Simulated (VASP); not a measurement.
Computed with PBEsol GGA with spin-orbit coupling, VASP's PBE PAW potentials (set 64) (plane waves; VASP).

The input files of a VASP run:

**INCAR**
```
SYSTEM = EuO
PREC = Accurate
ENCUT = 520
EDIFF = 1E-6
NELM = 100
ALGO = Normal
LREAL = .FALSE.
LASPH = .TRUE.
ISMEAR = 0
SIGMA = 0.05
GGA = PS
LMAXMIX = 6
LWAVE = .FALSE.
LCHARG = .FALSE.
LSORBIT = .TRUE.
MAGMOM = 0 0 0 0 0 0
GGA_COMPAT = .FALSE.
```

POSCAR:
```
EuO
1
    0.0000000000     2.4488789181     2.4488789181
    2.4488789181     0.0000000000     2.4488789181
    2.4488789181     2.4488789181     0.0000000000
Eu O
1 1
Direct
  0.0000000000   0.0000000000   0.0000000000
  0.5000000000   0.5000000000   0.5000000000
```

File KPOINTS_OPT:
```
k-points along high-symmetry lines
8
Line-mode
Reciprocal
  0.000000   0.000000   0.000000 ! GAMMA
  0.500000   0.000000   0.500000 ! X

  0.500000   0.000000   0.500000 ! X
  0.625000   0.250000   0.625000 ! U

  0.375000   0.375000   0.750000 ! K
  0.000000   0.000000   0.000000 ! GAMMA

  0.000000   0.000000   0.000000 ! GAMMA
  0.500000   0.500000   0.500000 ! L

  0.500000   0.500000   0.500000 ! L
  0.500000   0.250000   0.750000 ! W

  0.500000   0.250000   0.750000 ! W
  0.500000   0.000000   0.500000 ! X
```

File KPOINTS:
```
Automatic mesh
0
Gamma
8 8 8
0 0 0
```

POTCAR, in this order: Eu_2 O (PBE.64 set). Program: vasp_ncl.

### Question
What will the output report for the number of irreducible k-points (NKPTS), number of bands (NBANDS), largest plane-wave count, number of space-group operations, FFT grid (NGX, NGY, NGZ)?

### Answer

| Item | Value |
|---|---|
| number of irreducible k-points (NKPTS) | 29 |
| number of bands (NBANDS) | 22 |
| largest plane-wave count | 1634 |
| number of space-group operations | 48 |
| FFT grid (NGX, NGY, NGZ) | 28 × 28 × 28 |

The compound is EuO in the rock salt structure. It was relaxed first, which changed the volume by -13 % and left the cell much smaller than that of real EuO. The 4f electrons are frozen in the core of the lanthanide potential, so 4f levels, which can set the real gap, and their magnetism are missing.
